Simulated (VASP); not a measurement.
# Th2Tl6O (a cell with a defect) in VASP: single point with PBE

Aim: the single point of Th2Tl6O (a cell with a defect) with PBE.

Everything below comes from runs of VASP 6.6.1. Logs are shortened: lines on timing, memory, paths and dates and some standing lists are left out, and cuts for length are marked.

### 1 The crystal as given

The cell holds a defect, 9 atoms: a = 6.845 Å, b = 6.845 Å, c = 6.845 Å, α = 60.00°, β = 60.00°, γ = 60.00°.

### 2 Single point, PBE

INCAR

```
SYSTEM = Th2Tl6O
PREC = Accurate ; ENCUT = 520
EDIFF = 1E-7 ; ISMEAR = 0
SIGMA = 0.15 ; LREAL = .FALSE.
LASPH = .TRUE. ; NELM = 100
ALGO = Normal ; ISIF = 2
LWAVE = .FALSE. ; LCHARG = .FALSE.
GGA = PE ; NBANDS = 64
```

KPOINTS

```
Automatic mesh
0
G
  6 6 6
  0 0 0
```

POSCAR

```
Th2Tl6O
1.0
   -4.8403911975      4.8403911975      0.0000000000
    0.0000000000      4.8403911975     -4.8403911975
   -4.8403911975      0.0000000000     -4.8403911975
Th Tl O
2 6 1
Direct
    0.0000000000      0.0000000000      0.0000000000
    0.5000000000      0.5000000000      0.5000000000
    0.0000000000      0.5000000000      0.0000000000
    0.5000000000      0.0000000000      0.5000000000
    0.5000000000      0.0000000000      0.0000000000
    0.0000000000      0.5000000000      0.5000000000
    0.0000000000      0.0000000000      0.5000000000
    0.5000000000      0.5000000000      0.0000000000
    0.7500000000     -0.2500000000     -0.2500000000
```

Potentials or basis: VASP PAW PBE potentials, release 64 (Th, Tl_d, O).

Command:

```console
> cat potpaw_PBE.64/Th/POTCAR potpaw_PBE.64/Tl_d/POTCAR potpaw_PBE.64/O/POTCAR > POTCAR
> mpirun -np 1 vasp_std > vasp.out
```

OUTCAR:

```text
SYSTEM = Th2Tl6O
   PREC = Accurate
   ENCUT = 520
   EDIFF = 1E-7
   ISMEAR = 0
   LREAL = .FALSE.
   LASPH = .TRUE.
   NELM = 100
   ISIF = 2
   GGA = PE

 ion  position               nearest neighbor table
   1  0.000  0.000  0.000-   3 3.42   5 3.42   7 3.42   4 3.42   6 3.42   7 3.42   3 3.42   6 3.42
                             8 3.42   4 3.42   5 3.42   8 3.42
   2  0.500  0.500  0.500-   4 3.42   6 3.42   8 3.42   3 3.42   5 3.42   8 3.42   4 3.42   5 3.42
                             7 3.42   3 3.42   6 3.42   7 3.42
   3  0.000  0.500  0.000-   9 2.42   6 3.42   8 3.42   1 3.42   2 3.42   6 3.42   7 3.42   1 3.42
                             5 3.42   7 3.42   2 3.42   5 3.42   8 3.42
   4  0.500  0.000  0.500-   9 2.42   5 3.42   7 3.42   2 3.42   1 3.42   5 3.42   8 3.42   2 3.42
                             6 3.42   8 3.42   1 3.42   6 3.42   7 3.42
   5  0.500  0.000  0.000-   9 2.42   4 3.42   8 3.42   1 3.42   2 3.42   4 3.42   7 3.42   2 3.42
                             3 3.42   8 3.42   1 3.42   3 3.42   7 3.42
   6  0.000  0.500  0.500-   9 2.42   3 3.42   7 3.42   2 3.42   1 3.42   3 3.42   8 3.42   1 3.42
                             4 3.42   7 3.42   2 3.42   4 3.42   8 3.42
   7  0.000  0.000  0.500-   9 2.42   4 3.42   6 3.42   1 3.42   1 3.42   3 3.42   5 3.42   2 3.42
                             3 3.42   6 3.42   2 3.42   4 3.42   5 3.42
   8  0.500  0.500  0.000-   9 2.42   3 3.42   5 3.42   2 3.42   2 3.42   4 3.42   6 3.42   1 3.42
                             4 3.42   5 3.42   1 3.42   3 3.42   6 3.42
   9  0.750  0.750  0.750-   3 2.42   4 2.42   5 2.42   6 2.42   7 2.42   8 2.42

  LATTYP: Found a face centered cubic cell.
 ALAT       =     9.6807823950

  Lattice vectors:

 A1 = (  -4.8403911975,   4.8403911975,   0.0000000000)
 A2 = (   0.0000000000,   4.8403911975,  -4.8403911975)
 A3 = (  -4.8403911975,   0.0000000000,  -4.8403911975)

Analysis of symmetry for initial positions (statically):
=====================================================================
 Subroutine PRICEL returns:
 Original cell was already a primitive cell.

 Routine SETGRP: Setting up the symmetry group for a
 face centered cubic supercell.

 Subroutine GETGRP returns: Found 48 space group operations
 (whereof 24 operations were pure point group operations)
 out of a pool of 48 trial point group operations.

The static configuration has the point symmetry T_d .
 The point group associated with its full space group is O_h .

Analysis of symmetry for dynamics (positions and initial velocities):
=====================================================================
 Subroutine PRICEL returns:
 Original cell was already a primitive cell.

 Routine SETGRP: Setting up the symmetry group for a
 face centered cubic supercell.

 Subroutine GETGRP returns: Found 48 space group operations
 (whereof 24 operations were pure point group operations)
 out of a pool of 48 trial point group operations.

The dynamic configuration has the point symmetry T_d .
 The point group associated with its full space group is O_h .

 Subroutine INISYM returns: Found 48 space group operations
 (whereof 24 operations are pure point group operations),
 and found     1 'primitive' translations

----------------------------------------------------------------------------------------

                                     Primitive cell

  volume of cell :     226.8148

  direct lattice vectors                    reciprocal lattice vectors
    -4.840391197  4.840391197  0.000000000    -0.103297436  0.103297436  0.103297436
     0.000000000  4.840391197 -4.840391197     0.103297436  0.103297436 -0.103297436
    -4.840391197  0.000000000 -4.840391197    -0.103297436 -0.103297436 -0.103297436

  length of vectors
     6.845346879  6.845346879  6.845346879     0.178916407  0.178916407  0.178916407

  position of ions in fractional coordinates (direct lattice)
     0.000000000  0.000000000  0.000000000
     0.500000000  0.500000000  0.500000000
     0.000000000  0.500000000  0.000000000
     0.500000000  0.000000000  0.500000000
     0.500000000  0.000000000  0.000000000
     0.000000000  0.500000000  0.500000000
     0.000000000  0.000000000  0.500000000
     0.500000000  0.500000000  0.000000000
     0.750000000  0.750000000  0.750000000

  ion indices of the primitive-cell ions
   primitive index   ion index
                 1           1
                 2           2
                 3           3
                 4           4
                 5           5
                 6           6
                 7           7
                 8           8
                 9           9

----------------------------------------------------------------------------------------

 KPOINTS: Automatic mesh

Automatic generation of k-mesh.
 Grid dimensions read from file:
 generate k-points for:    6    6    6

 Generating k-lattice:

  Cartesian coordinates                     Fractional coordinates (reciprocal lattice)
    -0.017216239  0.017216239  0.017216239     0.166666667  0.000000000  0.000000000
     0.017216239  0.017216239 -0.017216239     0.000000000  0.166666667  0.000000000
    -0.017216239 -0.017216239 -0.017216239     0.000000000  0.000000000  0.166666667

  Length of vectors
     0.029819401  0.029819401  0.029819401

  Shift w.r.t. Gamma in fractional coordinates (k-lattice)
     0.000000000  0.000000000  0.000000000

 Subroutine IBZKPT returns following result:
 ===========================================

 Found     16 irreducible k-points:

 Following reciprocal coordinates:
            Coordinates               Weight
  0.000000  0.000000  0.000000      1.000000
  0.166667  0.000000  0.000000      8.000000
  0.333333  0.000000  0.000000      8.000000
  0.500000  0.000000  0.000000      4.000000
  0.166667  0.166667  0.000000      6.000000
  0.333333  0.166667  0.000000     24.000000
[... 8 lines left out ...]
 -0.333333  0.333333  0.166667     24.000000
 -0.333333  0.500000  0.166667     12.000000
   k-points           NKPTS =     16   k-points in BZ     NKDIM =     16   number of bands    NBANDS=     64
   number of dos      NEDOS =    301   number of ions     NIONS =      9
   total plane-waves  NPLWV = 157464
   dimension x,y,z NGX =    54 NGY =   54 NGZ =   54
   dimension x,y,z NGXF=   108 NGYF=  108 NGZF=  108
   ions per type =               2   6   1
   NGX,Y,Z   is equivalent  to a cutoff of  13.11, 13.11, 13.11 a.u.
   NGXF,Y,Z  is equivalent  to a cutoff of  26.23, 26.23, 26.23 a.u.
 SYSTEM =  Th2Tl6O
   PREC   = accura    normal or accurate (medium, high low for compatibility)
   ISTART =      0    job   : 0-new  1-cont  2-samecut
   ICHARG =      2    charge: 1-file 2-atom 10-const
   ISPIN  =      1    spin polarized calculation?
   LNONCOLLINEAR =      F non collinear calculations
   LSORBIT =      F    spin-orbit coupling
   LASPH  =      T    aspherical Exc in radial PAW
   ENCUT  =  520.0 eV  38.22 Ry    6.18 a.u.  12.73 12.73 12.73*2*pi/ulx,y,z
   NELM   =    100;   NELMIN=  2; NELMDL= -5     # of ELM steps
   EDIFF  = 0.1E-06   stopping-criterion for ELM
   LREAL  =      F    real-space projection
   EDIFFG = 0.1E-05   stopping-criterion for IOM
   NSW    =      0    number of steps for IOM
   IBRION =     -1    ionic relax: 0-MD 1-quasi-New 2-CG
   NFREE  =      0    steps in history (QN), initial steepest desc. (CG)
   ISIF   =      2    stress and relaxation
   ISYM   =      2    0-nonsym 1-usesym 2-fastsym
   POTIM  = 0.5000    time-step for ionic-motion
   TEBEG  =    0.0;   TEEND  =   0.0 temperature during run
   PSTRESS=    0.0 pullay stress
   NELECT =     108.0000    total number of electrons
   NUPDOWN=      -1.0000    fix difference up-down
   EMIN   =  10.00;   EMAX   =-10.00  energy-range for DOS
   EFERMI =   0.00;   METHOD = LEGACY
   ISMEAR =     0;   SIGMA  =   0.15  broadening in eV -4-tet -1-fermi 0-gaus
   EFERMI_NEDOS =   21; number of points for ismear=-14 and -15
   IALGO  =     38    algorithm
   IMIX   =      4    mixing-type and parameters
     AMIX     =   0.40;   BMIX     =  1.00
     AMIX_MAG =   1.60;   BMIX_MAG =  1.00
  volume/ion in A,a.u.               =      25.20       170.07
  Fermi-wavevector in a.u.,A,eV,Ry     =   1.278377  2.415782 22.235291  1.634248
  Thomas-Fermi vector in A             =   2.410923
   LORBIT       =      0    0 simple, 1 ext, 2 COOP (PROOUT), +10 PAW based schemes
   GGA     = PE    functional components
   LHFCALC =     F    Hartree Fock is set to
   AEXX    =    0.0000 exact exchange contribution
   IVDW    =     0    specifies the selected vdW correction
   LEPSILON=     F    determine dielectric tensor
   LRPA    =     F    only Hartree local field effects (RPA)
 non-spin polarized calculation
 Gauss-broadening in eV      SIGMA  =   0.15
  energy-cutoff  :      520.00
  volume of cell :      226.81
 maximum number of plane-waves:      6119
 NGX is ok and might be reduce to    54
   NGX = 25   NGY = 25   NGZ = 25

 number of electron     108.0000013 magnetization

 Free energy of the ion-electron system (eV)
  ---------------------------------------------------
  ext. energy  EPLUGINS =         0.00000000
  ---------------------------------------------------
  free energy    TOTEN  =       -34.50898564 eV

  energy without entropy =      -34.46396779  energy(sigma->0) =      -34.48647671

 E-fermi :   7.6275     XC(G=0): -10.8036

 val. band max:        7.5789407813   @ k =   0.1667   0.0000   0.0000
 cond. band min:       7.6395369190   @ k =  -0.3333   0.5000   0.1667
 fundamental gap:      0.0605961377
 Fermi energy:         7.6274862095

 k-point     1 :       0.0000    0.0000    0.0000
  band No.  band energies     occupation
      1     -32.7219      2.00000
      2     -32.7183      2.00000
      3     -10.6906      2.00000
      4     -10.6184      2.00000
      5     -10.6184      2.00000
      6     -10.6184      2.00000
[... 56 lines left out ...]
     63       9.1639      0.00000
     64       9.1639      0.00000

 k-point     2 :       0.1667    0.0000    0.0000
  band No.  band energies     occupation
      1     -32.7216      2.00000
      2     -32.7184      2.00000
      3     -10.7025      2.00000
      4     -10.6244      2.00000
      5     -10.6171      2.00000
      6     -10.6171      2.00000
[... 994 lines left out ...]
     63       9.1346      0.00000
     64       9.1716      0.00000

------------------------ aborting loop because EDIFF is reached ----------------------------------------

  FORCE on cell =-STRESS in cart. coord.  units (eV):
  Direction    XX          YY          ZZ          XY          YZ          ZX
  --------------------------------------------------------------------------------------
  -------------------------------------------------------------------------------------
  Total        4.7533480      4.7533480      4.7533480      0.0000000      0.0000000      0.0000000
  in kB       33.5767620     33.5767620     33.5767620      0.0000000      0.0000000      0.0000000
  external PRESSURE =      33.5767620 kB  Pullay stress =       0.0000000 kB

 VOLUME and BASIS-vectors are now :
 -----------------------------------------------------------------------------
  energy-cutoff  :      520.00
  volume of cell :      226.81
      direct lattice vectors                 reciprocal lattice vectors
    -4.840391197  4.840391197  0.000000000    -0.103297436  0.103297436  0.103297436
     0.000000000  4.840391197 -4.840391197     0.103297436  0.103297436 -0.103297436
    -4.840391197  0.000000000 -4.840391197    -0.103297436 -0.103297436 -0.103297436

 POSITION                                       TOTAL-FORCE (eV/Angst)
 -----------------------------------------------------------------------------------
      0.00000      0.00000      0.00000        -0.000000      0.000000     -0.000000
     -4.84039      4.84039     -4.84039        -0.000000      0.000000     -0.000000
      0.00000      2.42020     -2.42020        -0.226498      0.000000     -0.000000
     -4.84039      2.42020     -2.42020         0.226498      0.000000     -0.000000
     -2.42020      2.42020      0.00000        -0.000000      0.000000     -0.226498
     -2.42020      2.42020     -4.84039        -0.000000      0.000000      0.226498
     -2.42020      0.00000     -2.42020        -0.000000      0.226498     -0.000000
     -2.42020      4.84039     -2.42020        -0.000000     -0.226498     -0.000000
     -7.26059      7.26059     -7.26059        -0.000000      0.000000     -0.000000
 -----------------------------------------------------------------------------------
    total drift:                               -0.000000     -0.000000      0.000000

  FREE ENERGIE OF THE ION-ELECTRON SYSTEM (eV)
  ---------------------------------------------------
  free  energy   TOTEN  =       -34.5089856358 eV

  energy  without entropy=      -34.4639677870  energy(sigma->0) =      -34.48647671
```

Wall time 8.5 min (1 thread of AMD EPYC 7R43 (Zen 3), shared host); peak memory 0.45 GiB.

What came out:

```yaml
Free_energy: -34.5090 eV
Pressure: 3.4 GPa
Largest_force: 0.226 eV/Å
Band_gap_on_the_k_mesh: none (metal or under the smearing width)
```

Forces on the atoms (eV/Å):
```
Th   0.000  0.000  0.000
Th   0.000  0.000  0.000
Tl  -0.226  0.000  0.000
Tl   0.226  0.000  0.000
Tl   0.000  0.000 -0.226
Tl   0.000  0.000  0.226
Tl   0.000  0.226  0.000
Tl   0.000 -0.226  0.000
O    0.000  0.000  0.000
```

Caveat: spin-orbit coupling is left out, which moves the levels of the heavy elements.
